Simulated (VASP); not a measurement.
```
WS2
1.0
    3.18767     0.00000     0.00000
   -1.59384     2.76061     0.00000
    0.00000     0.00000    24.95356
W S
2 4
Direct
  0.33333   0.66667   0.63920
  0.66667   0.33333   0.36080
  0.33333   0.66667   0.29787
  0.66667   0.33333   0.70213
  0.66667   0.33333   0.57623
  0.33333   0.66667   0.42377
```

These are PBE GGA, VASP's PBE PAW potentials (set 64) (plane waves; VASP) values and carry that method's errors. Numerical set-up: 400 eV cut-off, 7×7×1 Γ-centred mesh, Gaussian smearing of 0.050 eV, potentials W_sv S.

The cell holds a wide vacuum, so values per volume refer to the whole cell.

Task: What does the run give for the energy per atom (σ→0)?

Result: 
```json
{
  "energy per atom (σ→0)": "-7.892 eV/atom"
}
```

Only differences to runs with the same potentials and settings are physical.

The cell is a sheet with vacuum, built from a database entry that may be metastable or hypothetical.
